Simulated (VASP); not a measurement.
# CuW (Pm-3m) in VASP: a series of runs

CuW is run at these levels: r2SCAN; tasks: single point, relaxation of volume and atoms at fixed shape.

All numbers are computed with VASP 6.6.1; they aren't measurements. Logs are shortened: lines on timing, memory, paths and dates and some standing lists are left out, and cuts for length are marked.

## (1) The cell of the first run

Symmetry: Pm-3m, No. 221, cubic system. Conventional cell: a = 3.012 Å, b = 3.012 Å, c = 3.012 Å, α = 90.00°, β = 90.00°, γ = 90.00°. Cu (site symmetry m-3m) has 8 W at 2.61 Å and 6 Cu at 3.01 Å within 3.4 Å. Within 3.4 Å of W (site symmetry m-3m) lie 8 Cu at 2.61 Å and 6 W at 3.01 Å.

## (2) Single point, r2SCAN

Contents of POSCAR:

```
CuW
1.0
    3.0116924496      0.0000000000      0.0000000000
    0.0000000000      3.0116924496      0.0000000000
    0.0000000000      0.0000000000      3.0116924496
Cu W
1 1
Direct
    0.0000000000      0.0000000000      0.0000000000
    0.5000000000      0.5000000000      0.5000000000
```

Contents of INCAR.step1:

```
SYSTEM = CuW
ALGO = Normal ; EDIFF = 1E-4
ENCUT = 520 ; GGA = PE
ISMEAR = 0 ; LASPH = .True.
LCHARG = .False. ; LREAL = .False.
LWAVE = .True. ; NBANDS = 20
NELM = 100 ; PREC = Accurate
SIGMA = 0.05
```

Contents of INCAR.step2:

```
SYSTEM = CuW
ALGO = Normal ; EDIFF = 1E-6
ENCUT = 520 ; ISIF = 2
ISMEAR = 0 ; ISTART = 1
LASPH = .True. ; LCHARG = .True.
LELF = .True. ; LMIXTAU = .True.
LREAL = .False. ; LVHAR = .True.
LWAVE = .False. ; METAGGA = R2SCAN
NBANDS = 20 ; NELM = 100
PREC = Accurate ; SIGMA = 0.05
```

Contents of KPOINTS:

```
k-points
0
Gamma
  7 7 7
  0 0 0
```

Potentials or basis: VASP PAW PBE potentials, release 64 (Cu, W_sv).

Started as:

```sh
$ cat potpaw_PBE.64/Cu/POTCAR potpaw_PBE.64/W_sv/POTCAR > POTCAR
$ cp INCAR.step1 INCAR
$ mpirun -np 1 vasp_std > vasp.out
$ cp INCAR.step2 INCAR
$ mpirun -np 1 vasp_std > vasp.out
```

OUTCAR:

```text
SYSTEM = CuW
   EDIFF = 1E-6
   ENCUT = 520
   ISIF = 2
   ISMEAR = 0
   ISTART = 1
   LASPH = .True.
   LREAL = .False.
   METAGGA = R2SCAN
   NELM = 100
   PREC = Accurate

 ion  position               nearest neighbor table
   1  0.000  0.000  0.000-   2 2.61   2 2.61   2 2.61   2 2.61   2 2.61   2 2.61   2 2.61   2 2.61

   2  0.500  0.500  0.500-   1 2.61   1 2.61   1 2.61   1 2.61   1 2.61   1 2.61   1 2.61   1 2.61

  LATTYP: Found a simple cubic cell.
 ALAT       =     3.0116924496

  Lattice vectors:

 A1 = (   3.0116924496,   0.0000000000,   0.0000000000)
 A2 = (   0.0000000000,   3.0116924496,   0.0000000000)
 A3 = (   0.0000000000,   0.0000000000,   3.0116924496)

Analysis of symmetry for initial positions (statically):
=====================================================================
 Subroutine PRICEL returns:
 Original cell was already a primitive cell.

 Routine SETGRP: Setting up the symmetry group for a
 simple cubic supercell.

 Subroutine GETGRP returns: Found 48 space group operations
 (whereof 48 operations were pure point group operations)
 out of a pool of 48 trial point group operations.

The static configuration has the point symmetry O_h .

Analysis of symmetry for dynamics (positions and initial velocities):
=====================================================================
 Subroutine PRICEL returns:
 Original cell was already a primitive cell.

 Routine SETGRP: Setting up the symmetry group for a
 simple cubic supercell.

 Subroutine GETGRP returns: Found 48 space group operations
 (whereof 48 operations were pure point group operations)
 out of a pool of 48 trial point group operations.

The dynamic configuration has the point symmetry O_h .

 Subroutine INISYM returns: Found 48 space group operations
 (whereof 48 operations are pure point group operations),
 and found     1 'primitive' translations

----------------------------------------------------------------------------------------

                                     Primitive cell

  volume of cell :      27.3169

  direct lattice vectors                    reciprocal lattice vectors
     3.011692450  0.000000000  0.000000000     0.332039216  0.000000000  0.000000000
     0.000000000  3.011692450  0.000000000     0.000000000  0.332039216  0.000000000
     0.000000000  0.000000000  3.011692450     0.000000000  0.000000000  0.332039216

  length of vectors
     3.011692450  3.011692450  3.011692450     0.332039216  0.332039216  0.332039216

  position of ions in fractional coordinates (direct lattice)
[... 72 lines left out ...]
   ENCUT  =  520.0 eV  38.22 Ry    6.18 a.u.   5.60  5.60  5.60*2*pi/ulx,y,z
   NELM   =    100;   NELMIN=  2; NELMDL=  0     # of ELM steps
   EDIFF  = 0.1E-05   stopping-criterion for ELM
   LREAL  =      F    real-space projection
   EDIFFG = 0.1E-04   stopping-criterion for IOM
   NSW    =      0    number of steps for IOM
   IBRION =     -1    ionic relax: 0-MD 1-quasi-New 2-CG
   NFREE  =      0    steps in history (QN), initial steepest desc. (CG)
   ISIF   =      2    stress and relaxation
   ISYM   =      2    0-nonsym 1-usesym 2-fastsym
   POTIM  = 0.5000    time-step for ionic-motion
   TEBEG  =    0.0;   TEEND  =   0.0 temperature during run
   PSTRESS=    0.0 pullay stress
   NELECT =      25.0000    total number of electrons
   NUPDOWN=      -1.0000    fix difference up-down
   EMIN   =  10.00;   EMAX   =-10.00  energy-range for DOS
   EFERMI =   0.00;   METHOD = LEGACY
   ISMEAR =     0;   SIGMA  =   0.05  broadening in eV -4-tet -1-fermi 0-gaus
   EFERMI_NEDOS =   21; number of points for ismear=-14 and -15
   IALGO  =     38    algorithm
   IMIX   =      4    mixing-type and parameters
     AMIX     =   0.40;   BMIX     =  1.00
     AMIX_MAG =   1.60;   BMIX_MAG =  1.00
  volume/ion in A,a.u.               =      13.66        92.17
  Fermi-wavevector in a.u.,A,eV,Ry     =   1.589440  3.003607 34.372676  2.526320
  Thomas-Fermi vector in A             =   2.688289
   LORBIT       =      0    0 simple, 1 ext, 2 COOP (PROOUT), +10 PAW based schemes
   METAGGA = R2SCAN    functional components
   LHFCALC =     F    Hartree Fock is set to
   AEXX    =    0.0000 exact exchange contribution
   IVDW    =     0    specifies the selected vdW correction
   LEPSILON=     F    determine dielectric tensor
   LRPA    =     F    only Hartree local field effects (RPA)
 non-spin polarized calculation
 Gauss-broadening in eV      SIGMA  =   0.05
  energy-cutoff  :      520.00
  volume of cell :       27.32
 maximum number of plane-waves:       742
 NGX is ok and might be reduce to    24
   NGX = 11   NGY = 11   NGZ = 11

 number of electron      25.0000007 magnetization

 Free energy of the ion-electron system (eV)
  ---------------------------------------------------
  ext. energy  EPLUGINS =         0.00000000
  ---------------------------------------------------
  free energy    TOTEN  =       -60.85504598 eV

  energy without entropy =      -60.85111229  energy(sigma->0) =      -60.85307914

 E-fermi :   9.8383     XC(G=0): -14.6158

 val. band max:        9.8276102823   @ k =   0.4286   0.1429   0.0000
 cond. band min:       9.8811868950   @ k =   0.4286   0.2857   0.0000
 fundamental gap:      0.0535766128
 Fermi energy:         9.8383172487

 k-point     1 :       0.0000    0.0000    0.0000
  band No.  band energies     occupation
      1     -66.2055      2.00000
      2     -29.5603      2.00000
      3     -29.5603      2.00000
      4     -29.5603      2.00000
      5      -0.3138      2.00000
      6       4.0828      2.00000
[... 449 lines left out ...]
     19      21.9878      0.00000
     20      23.2988      0.00000

------------------------ aborting loop because EDIFF is reached ----------------------------------------

  FORCE on cell =-STRESS in cart. coord.  units (eV):
  Direction    XX          YY          ZZ          XY          YZ          ZX
  --------------------------------------------------------------------------------------
  -------------------------------------------------------------------------------------
  Total        0.1494481      0.1494481      0.1494481     -0.0000000      0.0000000      0.0000000
  in kB        8.7653491      8.7653491      8.7653491     -0.0000000      0.0000000      0.0000000
  external PRESSURE =       8.7653491 kB  Pullay stress =       0.0000000 kB

 VOLUME and BASIS-vectors are now :
 -----------------------------------------------------------------------------
  energy-cutoff  :      520.00
  volume of cell :       27.32
      direct lattice vectors                 reciprocal lattice vectors
     3.011692450  0.000000000  0.000000000     0.332039216  0.000000000  0.000000000
     0.000000000  3.011692450  0.000000000     0.000000000  0.332039216  0.000000000
     0.000000000  0.000000000  3.011692450     0.000000000  0.000000000  0.332039216

 POSITION                                       TOTAL-FORCE (eV/Angst)
 -----------------------------------------------------------------------------------
      0.00000      0.00000      0.00000         0.000000      0.000000      0.000000
      1.50585      1.50585      1.50585         0.000000      0.000000      0.000000
 -----------------------------------------------------------------------------------
    total drift:                                0.000000      0.000000     -0.000000

  FREE ENERGIE OF THE ION-ELECTRON SYSTEM (eV)
  ---------------------------------------------------
  free  energy   TOTEN  =       -60.8550459822 eV

  energy  without entropy=      -60.8511122948  energy(sigma->0) =      -60.85307914
```

It took 29 s on 1 thread of AMD EPYC 9R45 (Zen 5), shared host; peak memory 0.12 GiB.

Results:

```yaml
Free_energy: -60.8550 eV
Pressure: 0.9 GPa
```

Levels at points of the mesh, in eV from the Fermi level:
| k point | band 9 | band 10 | band 11 | band 12 | band 13 | band 14 | band 15 | band 16 |
| --- | --- | --- | --- | --- | --- | --- | --- | --- |
| (0.00, 0.00, 0.00) | -3.64 | -3.64 | -1.20 | -1.20 | 3.04 | 3.04 | 3.04 | 8.09 |

Caveat: the PAW data sets were made with another functional, which shifts forces and pressure a little; spin-orbit coupling is left out, which moves the levels of the heavy elements.

## (3) Relaxation of volume and atoms at fixed shape, r2SCAN

This run uses another cell than the first one, of 13.70 Å³/atom, 1.003 times its volume.

Contents of POSCAR:

```
CuW
1.0
    3.0150000000      0.0000000000      0.0000000000
    0.0000000000      3.0150000000      0.0000000000
    0.0000000000      0.0000000000      3.0150000000
Cu W
1 1
Direct
    0.0000000000      0.0000000000      0.0000000000
    0.5000000000      0.5000000000      0.5000000000
```

Contents of INCAR.step1:

```
PREC = Accurate
ENCUT = 600
ISMEAR = 0
SIGMA = 0.05
LREAL = False
LASPH = True
NELM = 60
GGA = PE
ALGO = Normal
EDIFF = 1E-4
LWAVE = True
LCHARG = False
```

Contents of INCAR.step2:

```
PREC = Accurate
ENCUT = 600
EDIFF = 1E-6
ISMEAR = 0
SIGMA = 0.05
LREAL = False
LASPH = True
NELM = 60
ALGO = Normal
ISIF = 8
LWAVE = False
LCHARG = False
METAGGA = R2SCAN
LMIXTAU = True
IBRION = 2
NSW = 80
EDIFFG = -0.01
ISTART = 1
```

Contents of KPOINTS:

```
regular mesh
0
Gamma
  7 7 7
```

Potentials or basis: VASP PAW PBE potentials, release 64 (Cu, W_sv).

Started as:

```sh
$ cat potpaw_PBE.64/Cu/POTCAR potpaw_PBE.64/W_sv/POTCAR > POTCAR
$ cp INCAR.step1 INCAR
$ mpirun -np 1 vasp_std > vasp.out
$ cp INCAR.step2 INCAR
$ mpirun -np 1 vasp_std > vasp.out
```

Run time: 20 s. Hardware: 1 thread of AMD EPYC 9R45 (Zen 5), shared host; peak memory 0.12 GiB.

Results (log left out):

```
Free energy             : -60.8559 eV
Pressure after relaxing : 0.0 GPa
```

Final structure:
```
Cu W
1.0
     3.01500    0.00000    0.00000
     0.00000    3.01500    0.00000
     0.00000    0.00000    3.01500
Cu W
1 1
Direct
  0.00000 0.00000 0.00000
  0.50000 0.50000 0.50000
```

Levels at points of the mesh, in eV from the Fermi level:
| k point | band 9 | band 10 | band 11 | band 12 | band 13 | band 14 | band 15 | band 16 |
| --- | --- | --- | --- | --- | --- | --- | --- | --- |
| (0.00, 0.00, 0.00) | -3.63 | -3.63 | -1.20 | -1.20 | 3.03 | 3.03 | 3.03 | 8.07 |

Caveat: the relaxation stopped at its first step, so nothing moved; the PAW data sets were made with another functional, which shifts forces and pressure a little; spin-orbit coupling is left out, which moves the levels of the heavy elements.
